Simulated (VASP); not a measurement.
A run of VASP 6.6.1 is set up as follows.

INCAR

```
PREC = Accurate ; ENCUT = 520
EDIFF = 1E-8 ; ISMEAR = 1
SIGMA = 0.2 ; LREAL = False
LASPH = True ; NELM = 100
ALGO = Normal ; ISIF = 2
LWAVE = False ; LCHARG = False
GGA = PS ; IVDW = 13
LEFG = True
```

The input Pa.cif:

```cif
data_Pa
_cell_length_a 3.92500000
_cell_length_b 3.92500000
_cell_length_c 3.23800000
_cell_angle_alpha 90.00000000
_cell_angle_beta 90.00000000
_cell_angle_gamma 90.00000000
_space_group_name_H-M_alt 'I4/mmm'
_space_group_name_Hall '-I 4 2'
_space_group_IT_number 139
loop_
_space_group_symop_operation_xyz
'x,y,z'
'-x,-y,-z'
'-y,x,z'
'y,-x,-z'
'-x,-y,z'
'x,y,-z'
'y,-x,z'
'-y,x,-z'
'x,-y,-z'
'-x,y,z'
'-y,-x,-z'
'y,x,z'
'-x,y,-z'
'x,-y,z'
'y,x,-z'
'-y,-x,z'
'x+1/2,y+1/2,z+1/2'
'-x+1/2,-y+1/2,-z+1/2'
'-y+1/2,x+1/2,z+1/2'
'y+1/2,-x+1/2,-z+1/2'
'-x+1/2,-y+1/2,z+1/2'
'x+1/2,y+1/2,-z+1/2'
'y+1/2,-x+1/2,z+1/2'
'-y+1/2,x+1/2,-z+1/2'
'x+1/2,-y+1/2,-z+1/2'
'-x+1/2,y+1/2,z+1/2'
'-y+1/2,-x+1/2,-z+1/2'
'y+1/2,x+1/2,z+1/2'
'-x+1/2,y+1/2,-z+1/2'
'x+1/2,-y+1/2,z+1/2'
'y+1/2,x+1/2,-z+1/2'
'-y+1/2,-x+1/2,z+1/2'
loop_
_atom_site_label
_atom_site_type_symbol
_atom_site_symmetry_multiplicity
_atom_site_Wyckoff_symbol
_atom_site_fract_x
_atom_site_fract_y
_atom_site_fract_z
_atom_site_occupancy
Pa1 Pa 2 a 0.0000000000 0.0000000000 0.0000000000 1
```

KPOINTS

```
Automatic mesh
0
Gamma
  7 7 8
```

File POSCAR:

```
Pa
 1.0000000000000000
     3.9249999999999998    0.0000000000000000    0.0000000000000000
     0.0000000000000000    3.9249999999999998    0.0000000000000000
     0.0000000000000000    0.0000000000000000    3.2380000000000000
 Pa 
   2
Cartesian
  0.0000000000000000  0.0000000000000000  0.0000000000000000
  1.9624999999999999  1.9624999999999999  1.6190000000000000
```

Potentials or basis: VASP PAW PBE potentials, release 64 (Pa).

Run with:

```console
$ ase convert -i cif -o vasp Pa.cif POSCAR
$ cat potpaw_PBE.64/Pa/POTCAR > POTCAR
$ mpirun -np 1 vasp_std > vasp.out
```

Problem. Predict the dispersion energy per atom.

Solution. -0.378 eV.

Problem. Predict the pressure.

Solution. -7.8 GPa.

Electric field gradients, principal values (V/Å²):
```csv
atom,Vxx,Vyy,Vzz
1 Pa,-107.693,-107.693,215.385
2 Pa,-107.693,-107.693,215.385
```

Caveat: the PAW data sets were made with another functional, which shifts forces and pressure a little.

Cost: the VASP run behind this (2 atoms in its input) took 54 s on one MPI rank of Intel Xeon Platinum 8488C (Sapphire Rapids). The host was shared with other jobs, which can slow a run.
